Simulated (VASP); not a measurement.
VASP runs on TiGe (space group I4_1md) share one base input (PBE GGA, plane waves, VASP's PBE PAW potentials (set 64)) and change the settings named in each case.

**INCAR**
```
SYSTEM = TiGe
PREC = Accurate; ENCUT = 300; LREAL = .False.
LASPH = .True.
EDIFF = 1E-6; NELM = 100; ALGO = Normal
LMAXMIX = 4
ISMEAR = -1; SIGMA = 0.1
GGA = PE
ISIF = 2
LWAVE = .False.; LCHARG = .False.
```

KPOINTS:
```
Automatic mesh
0
Gamma
5 5 5
0 0 0
```

POSCAR:
```
TiGe
6.34310
 -0.2725528527   0.2725528527   0.9227295802
  0.2725528527  -0.2725528527   0.9227295802
  0.2725528527   0.2725528527  -0.9227295802
Ti Ge
2 2
Cart
  0.0000000000  -0.0000000000   1.3840943703
  0.0000000000   0.2725528527   0.0000000000
  0.0000000000  -0.0000000000   0.3063462206
 -0.0000000000   0.2725528527   0.7677110107
```

POTCAR, in this order: Ti_sv Ge_d (PBE.64 set). Program: vasp_std.

| change | E(σ→0) (eV/atom) | pressure (GPa) | largest force (eV/Å) | −TS (eV) |
|---|---|---|---|---|
| base run | -6.3836 | 2.27 | 0.132 | -0.1957 |
| GGA removed, POTCAR Ti_sv Ge_d (LDA.64 set) | -7.1397 | [?] | [?] | [?] |
| GGA_COMPAT = .FALSE., LNONCOLLINEAR = .TRUE., LSORBIT = .TRUE., MAGMOM = 0.0 0.0 0.0 0.0 0.0 0.0 0.0 0.0 0.0 0.0 0.0 0.0, program vasp_ncl | -6.3912 | 2.27 | 0.132 | [?] |
| KPOINTS 6×6×6 Γ-centred mesh | -6.3870 | 2.23 | 0.156 | -0.1843 |

### Question
Complete the blanks.

### Answer

- GGA_COMPAT = .FALSE., LNONCOLLINEAR = .TRUE., LSORBIT = .TRUE., MAGMOM = 0.0 0.0 0.0 0.0 0.0 0.0 0.0 0.0 0.0 0.0 0.0 0.0, program vasp_ncl, −TS (eV): -0.1955
- GGA removed, POTCAR Ti_sv Ge_d (LDA.64 set), pressure (GPa): -5.29
- GGA removed, POTCAR Ti_sv Ge_d (LDA.64 set), largest force (eV/Å): 0.107
- GGA removed, POTCAR Ti_sv Ge_d (LDA.64 set), −TS (eV): -0.1966

Energies of different potentials or functionals have different zeros.  At 300 eV the pressure can carry a Pulay error. Forces and −TS are not converged with the 5×5×5 mesh: going to 6×6×6 moves them about as much as the change of functional or spin-orbit coupling does, or more, so those changes hold only at this mesh.

Left out are runs that ran out of time, are held back, or changed the cell or the kind of run, fixed moments of cells without a moment, rows past the twelfth, gaps on odd meshes, pressures of charged cells and columns that move by less than the noise.

The structure was generated: TiGe was put into an ordered model structure, which need not be its known phase. The cell was not relaxed at this level, forces remain on its atoms.
